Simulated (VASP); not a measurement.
# Cu2SnHgS4 (P1) in VASP: single point with HSE06

Aim: the single point of Cu2SnHgS4 with HSE06.

Program: VASP 6.6.1. These are calculated values, not measurements. Logs are shortened: lines on timing, memory, paths and dates and some standing lists are left out, and cuts for length are marked.

## 1. Starting point

The typed cell holds 8 atoms: a = 5.380 Å, b = 5.605 Å, c = 6.718 Å, α = 64.02°, β = 64.25°, γ = 90.19°.

The cell was built by a generator and needn't be a form met in nature.

## 2. Single point, HSE06

File POSCAR:

```
Cu2SnHgS4
1.0
   -0.0097350000      5.3790910000     -0.1212460000
    5.6049120000     -0.0097350000     -0.0779350000
    2.8734320000      2.8026690000     -5.3872170000
Hg Sn Cu S
1 1 2 4
Direct
    0.9459090000      0.9803790000      0.0332090000
    0.5405810000      0.4763190000      0.0015370000
    0.2474120000      0.8048600000      0.4761640000
    0.7455080000      0.1788330000      0.5402900000
    0.7022850000      0.6048480000      0.2457290000
    0.3491580000      0.8596230000      0.7764250000
    0.0978250000      0.0886500000      0.2934350000
    0.8300030000      0.3793590000      0.7764150000
```

File INCAR.step1:

```
SYSTEM = Cu2SnHgS4
ALGO     = Normal         ! electronic algorithm
EDIFF    = 1E-5           ! SCF threshold, eV
ENCUT    = 520            ! plane-wave cutoff, eV
GGA      = PE             ! functional
ISIF     = 2              ! what is computed and relaxed
ISMEAR   = -1             ! smearing method
LASPH    = .TRUE.         ! aspherical terms in the spheres
LREAL    = .FALSE.        ! projectors in reciprocal space
LWAVE    = .TRUE.         ! write WAVECAR
NBANDS   = 46             ! bands
NELM     = 100            ! most SCF steps
PREC     = Accurate       ! precision mode
SIGMA    = 0.1            ! smearing width, eV
```

File INCAR.step2:

```
SYSTEM = Cu2SnHgS4
ALGO     = Normal         ! electronic algorithm
EDIFF    = 1E-6           ! SCF threshold, eV
ENCUT    = 520            ! plane-wave cutoff, eV
GGA      = PE             ! functional
HFSCREEN = 0.2079         ! screening, 1/A
ISIF     = 2              ! what is computed and relaxed
ISMEAR   = -1             ! smearing method
ISTART   = 1            
LASPH    = .TRUE.         ! aspherical terms in the spheres
LCHARG   = .TRUE.         ! write CHGCAR
LELF     = .TRUE.         ! ELF
LHFCALC  = .TRUE.         ! exact exchange
LREAL    = .FALSE.        ! projectors in reciprocal space
LVHAR    = .TRUE.       
LWAVE    = .FALSE.        ! write WAVECAR
NBANDS   = 46             ! bands
NELM     = 100            ! most SCF steps
PREC     = Accurate       ! precision mode
PRECFOCK = Fast         
SIGMA    = 0.1            ! smearing width, eV
```

File KPOINTS:

```
k-points
0
G
  2 2 2
  0 0 0
```

Potentials or basis: VASP PAW PBE potentials, release 64 (Hg, Sn_d, Cu, S).

Command:

```console
> cat potpaw_PBE.64/Hg/POTCAR potpaw_PBE.64/Sn_d/POTCAR potpaw_PBE.64/Cu/POTCAR potpaw_PBE.64/S/POTCAR > POTCAR
> cp INCAR.step1 INCAR
> mpirun -np 1 vasp_std > vasp.out
> cp INCAR.step2 INCAR
> mpirun -np 1 vasp_std > vasp.out
```

OUTCAR:

```text
SYSTEM = Cu2SnHgS4
   EDIFF = 1E-6
   ENCUT = 520
   GGA = PE
   HFSCREEN = 0.2079
   ISIF = 2
   ISMEAR = -1
   ISTART = 1
   LASPH = .TRUE.
   LHFCALC = .TRUE.
   LREAL = .FALSE.
   NELM = 100
   PREC = Accurate
   PRECFOCK = Fast

 ion  position               nearest neighbor table
   1  0.946  0.980  0.033-   5 1.98   6 2.43   8 2.44   7 2.50   2 3.53   2 3.70
   2  0.541  0.476  0.002-   8 1.92   5 2.50   7 2.53   6 2.55   1 3.53   1 3.70
   3  0.247  0.805  0.476-   7 1.96   6 2.44   8 2.57
   4  0.746  0.179  0.540-   7 2.15   6 2.19   5 2.44   8 2.48
   5  0.702  0.605  0.246-   1 1.98   4 2.44   2 2.50
   6  0.349  0.860  0.776-   4 2.19   1 2.43   3 2.44   2 2.55
   7  0.098  0.089  0.293-   3 1.96   4 2.15   1 2.50   2 2.53
   8  0.830  0.379  0.776-   2 1.92   1 2.44   4 2.48   3 2.57

  LATTYP: Found a triclinic cell.
 ALAT       =     9.9059206740
 B/A-ratio  =     0.5431565896
 C/A-ratio  =     0.5658698919
 COS(alpha) =     0.0032320943
 COS(beta)  =     0.3006246093
 COS(gamma) =     0.7917265398

  Lattice vectors:

 A1 = (  -2.8929020000,   7.9555130000,   5.1447250000)
 A2 = (  -0.0097350000,   5.3790910000,  -0.1212460000)
 A3 = (  -5.6049120000,   0.0097350000,   0.0779350000)

Analysis of symmetry for initial positions (statically):
=====================================================================
 Subroutine PRICEL returns:
 Original cell was already a primitive cell.

 Routine SETGRP: Setting up the symmetry group for a
 triclinic supercell.

 Subroutine GETGRP returns: Found  1 space group operations
 (whereof  1 operations were pure point group operations)
 out of a pool of  2 trial point group operations.

The static configuration has the point symmetry C_1 .

Analysis of symmetry for dynamics (positions and initial velocities):
=====================================================================
 Subroutine PRICEL returns:
 Original cell was already a primitive cell.

 Routine SETGRP: Setting up the symmetry group for a
 triclinic supercell.

 Subroutine GETGRP returns: Found  1 space group operations
 (whereof  1 operations were pure point group operations)
 out of a pool of  2 trial point group operations.

The dynamic configuration has the point symmetry C_1 .

 Subroutine INISYM returns: Found  1 space group operations
 (whereof  1 operations are pure point group operations),
 and found     1 'primitive' translations

----------------------------------------------------------------------------------------

                                     Primitive cell

  volume of cell :     159.3057

  direct lattice vectors                    reciprocal lattice vectors
    -0.009735000  5.379091000 -0.121246000     0.001700319  0.188134684  0.098782915
     5.604912000 -0.009735000 -0.077935000     0.179770779  0.002516147  0.097195089
     2.873432000  2.802669000 -5.387217000    -0.002638949 -0.004270605 -0.189253920

  length of vectors
     5.380466090  5.605462261  6.718159866     0.212498505  0.204378935  0.189320491

  position of ions in fractional coordinates (direct lattice)
     0.945909000  0.980379000  0.033209000
     0.540581000  0.476319000  0.001537000
     0.247412000  0.804860000  0.476164000
     0.745508000  0.178833000  0.540290000
     0.702285000  0.604848000  0.245729000
     0.349158000  0.859623000  0.776425000
     0.097825000  0.088650000  0.293435000
     0.830003000  0.379359000  0.776415000

  ion indices of the primitive-cell ions
   primitive index   ion index
                 1           1
                 2           2
                 3           3
                 4           4
                 5           5
                 6           6
                 7           7
                 8           8

----------------------------------------------------------------------------------------

 KPOINTS: k-points

Automatic generation of k-mesh.
 Grid dimensions read from file:
 generate k-points for:    2    2    2

 Generating k-lattice:

  Cartesian coordinates                     Fractional coordinates (reciprocal lattice)
     0.000850159  0.094067342  0.049391457     0.500000000 -0.000000000  0.000000000
     0.089885389  0.001258074  0.048597544     0.000000000  0.500000000  0.000000000
    -0.001319475 -0.002135302 -0.094626960    -0.000000000 -0.000000000  0.500000000

  Length of vectors
     0.106249253  0.102189468  0.094660245

  Shift w.r.t. Gamma in fractional coordinates (k-lattice)
     0.000000000  0.000000000  0.000000000

 Subroutine IBZKPT returns following result:
 ===========================================

 Found      8 irreducible k-points:

 Following reciprocal coordinates:
            Coordinates               Weight
  0.000000  0.000000  0.000000      1.000000
  0.500000 -0.000000  0.000000      1.000000
  0.000000  0.500000  0.000000      1.000000
  0.500000  0.500000  0.000000      1.000000
 -0.000000  0.000000  0.500000      1.000000
  0.500000 -0.000000  0.500000      1.000000
 -0.000000  0.500000  0.500000      1.000000
  0.500000  0.500000  0.500000      1.000000
   k-points           NKPTS =      8   k-points in BZ     NKDIM =      8   number of bands    NBANDS=     46
   number of dos      NEDOS =    301   number of ions     NIONS =      8
   total plane-waves  NPLWV =  84000
   dimension x,y,z NGX =    40 NGY =   42 NGZ =   50
   dimension x,y,z NGXF=    80 NGYF=   84 NGZF=  100
   ions per type =               1   1   2   4
   NGX,Y,Z   is equivalent  to a cutoff of  12.36, 12.46, 12.37 a.u.
   NGXF,Y,Z  is equivalent  to a cutoff of  24.72, 24.91, 24.75 a.u.
 SYSTEM =  Cu2SnHgS4
   PREC   = accura    normal or accurate (medium, high low for compatibility)
   ISTART =      1    job   : 0-new  1-cont  2-samecut
   ICHARG =      0    charge: 1-file 2-atom 10-const
   ISPIN  =      1    spin polarized calculation?
   LNONCOLLINEAR =      F non collinear calculations
   LSORBIT =      F    spin-orbit coupling
   LASPH  =      T    aspherical Exc in radial PAW
   ENCUT  =  520.0 eV  38.22 Ry    6.18 a.u.  10.00 10.42 12.49*2*pi/ulx,y,z
   NELM   =    100;   NELMIN=  2; NELMDL=  0     # of ELM steps
   EDIFF  = 0.1E-05   stopping-criterion for ELM
   LREAL  =      F    real-space projection
   EDIFFG = 0.1E-04   stopping-criterion for IOM
   NSW    =      0    number of steps for IOM
   IBRION =     -1    ionic relax: 0-MD 1-quasi-New 2-CG
   NFREE  =      0    steps in history (QN), initial steepest desc. (CG)
   ISIF   =      2    stress and relaxation
   ISYM   =      3    0-nonsym 1-usesym 2-fastsym
   POTIM  = 0.5000    time-step for ionic-motion
   TEBEG  =    0.0;   TEEND  =   0.0 temperature during run
   PSTRESS=    0.0 pullay stress
   NELECT =      72.0000    total number of electrons
   NUPDOWN=      -1.0000    fix difference up-down
   EMIN   =  10.00;   EMAX   =-10.00  energy-range for DOS
   EFERMI =   0.00;   METHOD = LEGACY
   ISMEAR =    -1;   SIGMA  =   0.10  broadening in eV -4-tet -1-fermi 0-gaus
   EFERMI_NEDOS =   21; number of points for ismear=-14 and -15
   IALGO  =     38    algorithm
   IMIX   =      1    mixing-type and parameters
     AMIX     =   0.40;   BMIX     =  1.00
     AMIX_MAG =   1.60;   BMIX_MAG =  1.00
  volume/ion in A,a.u.               =      19.91       134.38
  Fermi-wavevector in a.u.,A,eV,Ry     =   1.256344  2.374146 21.475434  1.578400
  Thomas-Fermi vector in A             =   2.390056
   LORBIT       =      0    0 simple, 1 ext, 2 COOP (PROOUT), +10 PAW based schemes
   GGA     = PE    functional components
   LHFCALC =     T    Hartree Fock is set to
   PRECFOCK=fast      Normal, Fast or Accurate (Low or Medium for compatibility)
   ENCUT4O =  -1.0   cutoff for four orbital integrals eV
   NKREDX  =     1    reduce k-point grid by
   NKREDY  =     1    reduce k-point grid by
   NKREDZ  =     1    reduce k-point grid by
   AEXX    =    0.2500 exact exchange contribution
   HFSCREEN=    0.2079 screening length (either q_TF or 0.3 A-1)
   HFSCREENC=   0.2079 screening length for correlation (either q_TF or 0.3 A-1)
   ENCUTFOCK=  -1.0 apply spherical cutoff to Coloumb kernel
   IVDW    =     0    specifies the selected vdW correction
   LEPSILON=     F    determine dielectric tensor
   LRPA    =     F    only Hartree local field effects (RPA)
 non-spin polarized calculation
  energy-cutoff  :      520.00
  volume of cell :      159.31
 maximum number of plane-waves:      4316
  NGX = 24; NGY = 24; NGZ = 28

 number of electron      72.0000001 magnetization

 Free energy of the ion-electron system (eV)
  ---------------------------------------------------
  ext. energy  EPLUGINS =         0.00000000
  ---------------------------------------------------
  free energy    TOTEN  =       -29.74781199 eV

  energy without entropy =      -29.74675550  energy(sigma->0) =      -29.74728375

 E-fermi :   5.3821     XC(G=0):  -8.2404

 val. band max:        4.7986301969   @ k =   0.0000   0.0000   0.0000
 cond. band min:       5.9626223503   @ k =   0.0000   0.0000   0.0000
 fundamental gap:      1.1639921534
 Fermi energy:         5.3820528655

 k-point     1 :       0.0000    0.0000    0.0000
  band No.  band energies     occupation
      1     -20.3597      2.00000
      2     -19.7352      2.00000
      3     -19.7117      2.00000
      4     -19.6018      2.00000
      5     -19.5869      2.00000
      6     -12.0736      2.00000
[... 38 lines left out ...]
     45      12.1133      0.00000
     46      12.1924      0.00000

 k-point     2 :       0.5000   -0.0000    0.0000
  band No.  band energies     occupation
      1     -20.3598      2.00000
      2     -19.7351      2.00000
      3     -19.7117      2.00000
      4     -19.6022      2.00000
      5     -19.5861      2.00000
      6     -11.7281      2.00000
[... 286 lines left out ...]
 k-point     8 :       0.5000    0.5000    0.5000
  band No.  band energies     occupation
      1     -20.3607      2.00000
      2     -19.7352      2.00000
      3     -19.7115      2.00000
      4     -19.6024      2.00000
      5     -19.5859      2.00000
      6     -11.4259      2.00000
[... 38 lines left out ...]
     45      11.8475      0.00000
     46      12.2101      0.00000

------------------------ aborting loop because EDIFF is reached ----------------------------------------

  FORCE on cell =-STRESS in cart. coord.  units (eV):
  Direction    XX          YY          ZZ          XY          YZ          ZX
  --------------------------------------------------------------------------------------
  -------------------------------------------------------------------------------------
  Total       28.2126875     15.9913243     24.3136988     -6.3041175     13.6167778      0.0742612
  in kB      283.7419821    160.8287070    244.5288883    -63.4020706    136.9473050      0.7468635
  external PRESSURE =     229.6998591 kB  Pullay stress =       0.0000000 kB

 VOLUME and BASIS-vectors are now :
 -----------------------------------------------------------------------------
  energy-cutoff  :      520.00
  volume of cell :      159.31
      direct lattice vectors                 reciprocal lattice vectors
    -0.009735000  5.379091000 -0.121246000     0.001700319  0.188134684  0.098782915
     5.604912000 -0.009735000 -0.077935000     0.179770779  0.002516147  0.097195089
     2.873432000  2.802669000 -5.387217000    -0.002638949 -0.004270605 -0.189253920

 POSITION                                       TOTAL-FORCE (eV/Angst)
 -----------------------------------------------------------------------------------
      5.58115      5.17166     -0.37000         8.040780      3.389952      4.809515
      2.66888      2.90751     -0.11095         9.226187     -7.720741     -8.924854
      5.87699      2.65755     -2.65792        -1.834711      2.452387     -1.928139
      2.54757      5.52267     -3.01499         0.696274     -0.366069     -0.114479
      4.08937      4.46046     -1.45608        -8.664968     -5.738132     -6.903318
      7.04572      4.04585     -4.29210        -1.619637      1.564807      1.185042
      1.33909      1.34775     -1.59957         2.332580     -0.226646      2.053922
      4.34917      6.63700     -4.31292        -8.176505      6.644443      9.822311
 -----------------------------------------------------------------------------------
    total drift:                                0.000144     -0.000603      0.000038

  FREE ENERGIE OF THE ION-ELECTRON SYSTEM (eV)
  ---------------------------------------------------
  free  energy   TOTEN  =       -29.7478119879 eV

  energy  without entropy=      -29.7467555034  energy(sigma->0) =      -29.74728375
```

Run time: 16 min. Hardware: 1 thread of Intel Xeon Platinum 8488C (Sapphire Rapids), shared host; peak memory 0.45 GiB.

What came out:

```yaml
Free_energy: -29.7478 eV
Pressure: 23.0 GPa
Largest_force: 14.979 eV/Å
Band_gap_on_the_k_mesh: 1.16 eV, direct
```

Forces on the atoms (eV/Å):
```
Hg   8.041  3.390  4.810
Sn   9.226 -7.721 -8.925
Cu  -1.835  2.452 -1.928
Cu   0.696 -0.366 -0.114
S   -8.665 -5.738 -6.903
S   -1.620  1.565  1.185
S    2.333 -0.227  2.054
S   -8.177  6.644  9.822
```

Levels at points of the mesh, in eV from the valence-band top:
```
           k point  band 32  band 33  band 34  band 35  band 36  band 37  band 38  band 39  band 40  band 41
(0.00, 0.00, 0.00)    -2.46    -2.30    -0.48    -0.40     0.00     1.16     2.56     4.03     4.28     4.71
(0.50, 0.00, 0.00)    -2.01    -1.64    -1.47    -1.16    -0.97     2.79     4.01     4.41     4.71     5.03
(0.00, 0.50, 0.00)    -1.80    -1.77    -1.64    -1.35    -0.77     2.73     4.04     4.22     4.46     5.36
(0.50, 0.50, 0.00)    -1.78    -1.36    -1.04    -0.85    -0.49     1.62     2.87     3.73     5.25     5.46
(0.00, 0.00, 0.50)    -2.08    -1.72    -1.53    -1.45    -0.99     2.38     2.57     2.98     3.21     4.31
(0.50, 0.00, 0.50)    -2.06    -1.52    -1.50    -1.33    -0.52     2.92     4.18     4.44     4.64     5.40
(0.00, 0.50, 0.50)    -2.09    -1.57    -1.46    -1.06    -0.94     2.78     3.91     4.04     4.87     5.28
(0.50, 0.50, 0.50)    -1.69    -1.24    -1.16    -0.84    -0.62     1.75     2.86     4.14     4.79     5.36
```

Caveat: the k mesh is coarse (spacing up to 0.67 Å⁻¹), so the values aren't converged, least of all with exact exchange; so large a pressure means that the cell lies far from this level's equilibrium, or that cutoff or potentials fall short; the potentials were made for another functional, which shifts forces and pressure; spin-orbit coupling is left out, which moves the levels of the heavy elements.
